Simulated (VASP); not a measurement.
Computed with PBEsol GGA, VASP's PBE PAW potentials (set 64) (plane waves; VASP).

A VASP calculation is set up with these files.

### INCAR
```
ALGO = Normal
EDIFF = 1E-6
EDIFFG = -0.02
ENCUT = 400
GGA = PS
IBRION = 2
ISIF = 3
ISMEAR = 0
LASPH = .TRUE.
LCHARG = .FALSE.
LMAXMIX = 4
LREAL = .FALSE.
LWAVE = .FALSE.
NELM = 100
NSW = 60
PREC = Accurate
SIGMA = 0.05
SYSTEM = Sn
```

File KPOINTS:
```
Automatic mesh
0
Gamma
3 4 4
0 0 0
```

### POSCAR
```
Sn
1.0
  6.2998869432   0.0000000000   0.0000000000
  0.0000000000   4.7168590927   0.0000000000
  0.0000000000   0.0000000000   4.7168590927
Sn
4
Cart
  0.0000000000   0.0000000000   0.0000000000
  1.5749717358   0.0000000000   2.3584295464
  3.1499434716   2.3584295464   2.3584295464
  4.7249152074   2.3584295464   0.0000000000
```

POTCAR, in this order: Sn_d (PBE.64 set). Program: vasp_std.

Problem. What will the output report for the number of irreducible k-points (NKPTS), largest plane-wave count, number of space-group operations, FFT grid (NGX, NGY, NGZ)?

Solution. 
| Property | Value |
|---|---|
| number of irreducible k-points (NKPTS) | 12 |
| largest plane-wave count | 2572 |
| number of space-group operations | 16 |
| FFT grid (NGX, NGY, NGZ) | 42 × 32 × 32 |

The cell is Sn in a tetragonally distorted diamond structure (I4₁/amd, compressed along x); real grey tin, stable below 13 °C, is cubic. This run relaxes the distorted cell, which stays tetragonal. Symmetry was kept, so distortions that lower it aren't found. The start is the result of an earlier pass.
